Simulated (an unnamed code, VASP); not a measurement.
# Ga2BPN2 in two plane-wave programs, part 2 of 2

Aim: how closely do two programs agree when they are given the same cell, functional and k mesh? The cell is generated by rule, not measured, and may not be a known phase. The cell is taken from a series of runs on this material, whose earlier steps may have relaxed, scaled, displaced or heated it; both programs get it as it stands.

VASP 6.6.1 and the unnamed code.

So far. Step 2 (unnamed code: single point, PBEsol, pair 1): The run ends at a pressure of 14.51 GPa, with forces up to 8.7 eV/Å. Step 3 (VASP: single point, PBEsol, pair 1): The run ends at a pressure of 14.19 GPa, with forces up to 8.6 eV/Å.

### 5. VASP: single point, PBEsol, pair 2

Level of this step: PBEsol; plane waves and PAW (B, Ga_d, N, P); invented cell (VASP).

A single point takes one fixed geometry, so differences don't come from the geometry; what else differs is listed under the comparison. The cell compared in this pair holds 69.61 Å³, against 68.95 Å³ for the pair before.

INCAR reads:

```
SYSTEM = Ga2BPN2
PREC = Accurate
ENCUT = 600
EDIFF = 1E-06
NELM = 120
ISMEAR = 1
SIGMA = 0.2
LREAL = .FALSE.
ALGO = Normal
GGA = PS
NBANDS = 28
LORBIT = 11
LWAVE = .FALSE.
LCHARG = .FALSE.
ISIF = 2
LASPH = .TRUE.
GGA_COMPAT = .FALSE.
KPAR = 2
```

POSCAR reads:

```
Ga2BPN2
1.0
    2.2743447456      2.2743447456      0.0000000000
   -2.1909136356      2.1909136356      0.0000000000
    2.2326291906      0.0417155550      6.9850490577
B Ga N P
1 2 2 1
Direct
    0.0170159450      0.9571644419      0.9659681100
    0.3193839703      0.6803941788      0.3612320594
    0.6570093630      0.3439288644      0.6859812739
    0.7408778589      0.7610793137      0.5182442822
    0.0773090234      0.4383879425      0.8453819533
    0.4384038394      0.0610111681      0.1231923212
```

KPOINTS reads:

```
Automatic mesh
0
Gamma
12 12 12
0 0 0
```

The projector-augmented-wave data sets are B, Ga_d, N and P (PBE family, release 64).

Run with:

```bash
$ mpirun -np 2 vasp_std
```

Numbers of over 12 decimals in the logs are rounded to 6 here.

Output:

```text
[banner, memory and clock lines left out]
running    2 mpi-ranks, on    1 nodes
[...]
[... a notice as in an earlier step ...]

 LDA part: xc-table for (Slater+PW92), standard interpolation
 POSCAR, INCAR and KPOINTS ok, starting setup
[...]
entering main loop
       N       E                     dE             d eps       ncg     rms          rms(c)
DAV:   1     0.399118549177E+03    0.39912E+03   -0.22862E+04 27544   0.276E+03
DAV:   2     0.185509637007E+02   -0.38057E+03   -0.36656E+03 28680   0.595E+02
DAV:   3    -0.382049125290E+02   -0.56756E+02   -0.55038E+02 30836   0.172E+02
DAV:   4    -0.415686125940E+02   -0.33637E+01   -0.33336E+01 37848   0.417E+01
[...]
DAV:  12    -0.382469611964E+02    0.76463E-05   -0.18525E-04 37260   0.117E-01    0.166E-02
DAV:  13    -0.382469647173E+02   -0.35209E-05   -0.23184E-05 34204   0.623E-02    0.730E-03
DAV:  14    -0.382469650436E+02   -0.32623E-06   -0.16474E-06 20324   0.137E-02
   1 F= -.38246965E+02 E0= -.38247014E+02  d E =0.145649E-03
```

Parts of OUTCAR (step 5):

```text
  Total        0.2063140      0.2063140     -0.1031914     -0.4165426     -0.5065737      0.5065739
  in kB        4.7485200      4.7485200     -2.3750512     -9.5871390    -11.6592939     11.6592975
  external PRESSURE =       2.3739963 kB  Pullay stress =       0.0000000 kB

 POSITION                                       TOTAL-FORCE (eV/Angst)
 -----------------------------------------------------------------------------------
      0.09828      2.17606      6.74733         0.157748     -0.157748      0.154476
      0.04220      2.23214      2.52322         0.009109     -0.009109      0.005713
      2.27229      2.27640      4.79161        -0.046488      0.046488      0.038839
      1.17460      3.37409      3.61996        -0.019401      0.019401     -0.003855
      1.10278      1.17156      5.90503        -0.116332      0.116332     -0.149051
      1.13845      1.13589      0.86050         0.015364     -0.015364     -0.046122
 -----------------------------------------------------------------------------------
    total drift:                                0.000024      0.000034     -0.000082

  FREE ENERGIE OF THE ION-ELECTRON SYSTEM (eV)
  ---------------------------------------------------
  free  energy   TOTEN  =       -38.2469650436 eV

  energy  without entropy=      -38.2471106930  energy(sigma->0) =      -38.24701359

[... 3 further parts left out ...]
[key lines of the parts left out:]
E-fermi :   8.0309
```

The run ends at a pressure of 0.24 GPa, with forces up to 0.27 eV/Å.

### 6. The unnamed code: single point, PBEsol, pair 2

The same cell, functional, mesh and smearing now go to the unnamed code, which takes its cutoff from its data sets.

The cell is taken from a series of runs on this material, whose earlier steps may have relaxed, scaled, displaced or heated it; both programs get it as it stands.

input.yaml reads:

```yaml
crystal:
  lattice:
    - [2.2743447456, 2.2743447456, 0.0]
    - [-2.1909136356, 2.1909136356, 0.0]
    - [2.2326291906, 0.041715555, 6.9850490577]
  atoms:
    - { symbol: B, position: [0.017015945, 0.9571644419, 0.96596811] }
    - { symbol: Ga, position: [0.3193839703, 0.6803941788, 0.3612320594] }
    - { symbol: Ga, position: [0.657009363, 0.3439288644, 0.6859812739] }
    - { symbol: "N", position: [0.7408778589, 0.7610793137, 0.5182442822] }
    - { symbol: "N", position: [0.0773090233, 0.4383879425, 0.8453819533] }
    - { symbol: P, position: [0.4384038394, 0.0610111681, 0.1231923212] }
kpoints:
  mp_grid: { grid: [12, 12, 12] }
hamiltonian:
  xc: pbesol
scf:
  occupations: { method: methfessel_paxton, width: 0.2 }
output:
  forces: true
  stress: true
  eigenvalues: true
```

Run with:

```bash
$ dft run input.yaml --threads 8 --pin off --max-ram 14336MiB --backend cpu --events-out ev --progress --plain --runs-dir out
```

Output:

```text
[...]
Crystal: 6 atoms, lattice volume = 69.612 Å³
Basis set: ecut = 420 eV, 1375 PW (Γ), exchange–correlation on 48×48×100 points (8 copies of the dense FFT grid, shifted against one another)
Bands: 28, of which v1, the nominal top of the filled ones, is band 22 counted from 1 (21 counted from 0)
Symmetry: 2 space group operations
[...]
k-point 0: bands = [... 18 lower, 7.5165, 9.0639, 9.6963, 10.6919, 11.3469, 11.8982, 13.7193, 14.6291, ... 2 higher]
  k-point 1: bands = [... 18 lower, 7.5246, 8.9606, 9.6724, 10.7387, 11.3505, 11.9158, 13.7110, 14.6563, ... 2 higher]
  k-point 2: bands = [... 18 lower, 7.5457, 8.6997, 9.6062, 10.8243, 11.3599, 11.9793, 13.6887, 14.7333, ... 2 higher]
  k-point 475: bands = [... 18 lower, 5.4037, 5.6043, 6.2376, 6.3474, 12.0374, 12.7185, 13.4701, 14.0604, ... 2 higher]
[key lines of the parts left out:]
SCF converged after 9 iterations
Free energy (F): -9137.576282 eV
Fermi energy:    11.511450 eV
P = ⅓ Tr σ = 0.4780 GPa (4.780 kbar)
```

Wall time 10 s (8 threads of Arm Neoverse V2, shared host); peak memory 0.96 GiB.

The run ends at a pressure of 0.48 GPa, with forces up to 0.28 eV/Å.

### 7. Differences

Both answers:

| quantity | unnamed code | VASP | difference |
| --- | --- | --- | --- |
| pressure (GPa) | 0.48 | 0.24 | +0.24 |

Forces (eV/Å; atoms numbered as in POSCAR):

| atom | unnamed code x, y, z | VASP x, y, z |
| --- | --- | --- |
| B1 | 0.166, -0.166, 0.148 | 0.158, -0.158, 0.154 |
| Ga2 | 0.009, -0.009, 0.016 | 0.009, -0.009, 0.006 |
| Ga3 | -0.047, 0.047, 0.041 | -0.046, 0.046, 0.039 |
| N4 | -0.019, 0.019, -0.007 | -0.019, 0.019, -0.004 |
| N5 | -0.124, 0.124, -0.127 | -0.116, 0.116, -0.149 |
| P6 | 0.015, -0.015, -0.071 | 0.015, -0.015, -0.046 |

The forces differ by 9.2 meV/Å r.m.s., which is 10.8 % of the r.m.s. force of 0.086 eV/Å (both taken over all components).

### 8. VASP: single point, PBEsol, pair 3

With cell and atoms fixed, the geometry can't cause a difference; cores, projectors, grids and the points listed under the comparison can.

INCAR is that of step 5.

POSCAR reads:

```
Ga2BPN2
1.0
    2.2743447456      2.2743447456      0.0000000000
   -2.1909136356      2.1909136356      0.0000000000
    2.2326291906      0.0417155550      6.9850490577
B Ga N P
1 2 2 1
Direct
    0.0170159450      0.9377997320      0.9659681100
    0.3193839703      0.6802277906      0.3612320594
    0.6570093630      0.3446325350      0.6859812739
    0.7408778589      0.7625471932      0.5182442822
    0.0773090234      0.4501606668      0.8453819533
    0.4384038394      0.0605724237      0.1231923212
```

KPOINTS is that of step 5.

Run with:

```bash
$ mpirun -np 2 vasp_std
```

Output:

```text
[... set-up lines as in an earlier step ...]
 entering main loop
       N       E                     dE             d eps       ncg     rms          rms(c)
DAV:   1     0.399440388373E+03    0.39944E+03   -0.22830E+04 27536   0.276E+03
DAV:   2     0.181881778451E+02   -0.38125E+03   -0.36731E+03 28804   0.594E+02
DAV:   3    -0.383937907290E+02   -0.56582E+02   -0.54857E+02 30868   0.172E+02
DAV:   4    -0.417193225484E+02   -0.33255E+01   -0.32951E+01 38096   0.415E+01
[...]
DAV:  12    -0.382664396645E+02    0.69099E-05   -0.14729E-04 37340   0.103E-01    0.163E-02
DAV:  13    -0.382664439493E+02   -0.42848E-05   -0.17929E-05 32172   0.547E-02    0.697E-03
DAV:  14    -0.382664441219E+02   -0.17266E-06   -0.11286E-06 19392   0.146E-02
   1 F= -.38266444E+02 E0= -.38266382E+02  d E =-.185415E-03
```

From OUTCAR (step 8):

```text
  Total        0.8289813      0.8289813     -0.0414642     -1.2188384     -0.7394513      0.7394514
  in kB       19.0798214     19.0798214     -0.9543398    -28.0527674    -17.0192002     17.0192037
  external PRESSURE =      12.4017677 kB  Pullay stress =       0.0000000 kB

 POSITION                                       TOTAL-FORCE (eV/Angst)
 -----------------------------------------------------------------------------------
      0.14071      2.13363      6.74733         0.129951     -0.129951      0.503682
      0.04257      2.23178      2.52322         0.010339     -0.010339      0.024629
      2.27075      2.27794      4.79161        -0.077413      0.077413      0.118338
      1.17138      3.37731      3.61996        -0.028029      0.028029     -0.012394
      1.07699      1.19736      5.90503        -0.068256      0.068256     -0.457462
      1.13942      1.13493      0.86050         0.033408     -0.033408     -0.176792
 -----------------------------------------------------------------------------------
    total drift:                                0.000003      0.000057     -0.000075

  FREE ENERGIE OF THE ION-ELECTRON SYSTEM (eV)
  ---------------------------------------------------
  free  energy   TOTEN  =       -38.2664441219 eV

  energy  without entropy=      -38.2662587070  energy(sigma->0) =      -38.26638232

[... 2 parts as in an earlier step ...]

[... 1 further part left out ...]
[key lines of the parts left out:]
E-fermi :   8.0072
```

The run ends at a pressure of 1.24 GPa, with forces up to 0.54 eV/Å.

### 9. The unnamed code: single point, PBEsol, pair 3

The same cell, functional, mesh and smearing now go to the unnamed code, which takes its cutoff from its data sets.

The cell is taken from a series of runs on this material, whose earlier steps may have relaxed, scaled, displaced or heated it; both programs get it as it stands.

input.yaml, the sections that differ from step 6:

```yaml
crystal:
  lattice:
    - [2.2743447456, 2.2743447456, 0.0]
    - [-2.1909136356, 2.1909136356, 0.0]
    - [2.2326291906, 0.041715555, 6.9850490577]
  atoms:
    - { symbol: B, position: [0.017015945, 0.937799732, 0.96596811] }
    - { symbol: Ga, position: [0.3193839703, 0.6802277906, 0.3612320594] }
    - { symbol: Ga, position: [0.657009363, 0.344632535, 0.6859812739] }
    - { symbol: "N", position: [0.7408778589, 0.7625471932, 0.5182442822] }
    - { symbol: "N", position: [0.0773090233, 0.4501606668, 0.8453819533] }
    - { symbol: P, position: [0.4384038394, 0.0605724237, 0.1231923212] }
# kpoints, hamiltonian, scf, output: as in step 6
```

Run with:

```bash
$ dft run input.yaml --threads 8 --pin off --max-ram 14336MiB --backend cpu --events-out ev --progress --plain --runs-dir out
```

Output:

```text
[...]
Crystal: 6 atoms, lattice volume = 69.612 Å³
Basis set: ecut = 420 eV, 1375 PW (Γ), exchange–correlation on 48×48×100 points (8 copies of the dense FFT grid, shifted against one another)
Bands: 28, of which v1, the nominal top of the filled ones, is band 22 counted from 1 (21 counted from 0)
Symmetry: 2 space group operations
[...]
k-point 0: bands = [... 18 lower, 7.4862, 9.0500, 9.7493, 10.6292, 11.2795, 11.9796, 13.5675, 14.6055, ... 2 higher]
  k-point 1: bands = [... 18 lower, 7.4931, 8.9577, 9.7251, 10.6494, 11.3064, 11.9933, 13.5636, 14.6315, ... 2 higher]
  k-point 2: bands = [... 18 lower, 7.5096, 8.7225, 9.6586, 10.6790, 11.3686, 12.0459, 13.5535, 14.7051, ... 2 higher]
  k-point 475: bands = [... 18 lower, 5.3393, 5.6348, 6.2547, 6.3472, 12.0245, 12.6926, 13.4399, 14.0099, ... 2 higher]
[key lines of the parts left out:]
SCF converged after 9 iterations
Free energy (F): -9137.597398 eV
Fermi energy:    11.486742 eV
P = ⅓ Tr σ = 1.4674 GPa (14.674 kbar)
```

Run time: 10 s. Hardware: 8 threads of Arm Neoverse V2, shared host; peak memory 0.97 GiB.

The run ends at a pressure of 1.47 GPa, with forces up to 0.53 eV/Å.

### 10. Comparison

Both answers:

| quantity | unnamed code | VASP | difference |
| --- | --- | --- | --- |
| pressure (GPa) | 1.47 | 1.24 | +0.23 |

Forces (eV/Å; atoms numbered as in POSCAR):

| atom | unnamed code x, y, z | VASP x, y, z |
| --- | --- | --- |
| B1 | 0.147, -0.147, 0.489 | 0.130, -0.130, 0.504 |
| Ga2 | 0.011, -0.011, 0.034 | 0.010, -0.010, 0.025 |
| Ga3 | -0.079, 0.079, 0.121 | -0.077, 0.077, 0.118 |
| N4 | -0.028, 0.028, -0.015 | -0.028, 0.028, -0.012 |
| N5 | -0.085, 0.085, -0.428 | -0.068, 0.068, -0.457 |
| P6 | 0.034, -0.034, -0.201 | 0.033, -0.033, -0.177 |

The forces differ by 13 meV/Å r.m.s., which is 7.2 % of the r.m.s. force of 0.178 eV/Å (both taken over all components).

### 11. What came out

```
r.m.s. force difference (single point, PBEsol, pair 1) : 0.65 % of the r.m.s. force
r.m.s. force difference (single point, PBEsol, pair 2) : 9.2 meV/Å
r.m.s. force difference (single point, PBEsol, pair 3) : 13 meV/Å
```

In words: The r.m.s. force difference is 13 meV/Å (single point, PBEsol, pair 3), beyond the 12 meV/Å picked in this series as the mark of a large difference. What causes the difference of the single point, PBEsol, pair 3 pair stays open here. 4 further pairs of this series are not shown here. Such differences can come from data sets, numerical settings and the points named under the comparisons, not from the functional's error against experiment.

[Lines on the potential files, build, host, timing and source positions are cut from VASP's logs without a mark.]

[Logs are printed without paths, hosts, clocks, repeated set-up lines and the standing remarks that a program may print on its own settings, such as how far it seeks lower states.]

[Hosts, paths, dates, database ids (printed as entryN), source tags and the programs' standing remarks are cut or masked in the printed files.]

[VASP runs that did not converge can be left out without a line of their own.]
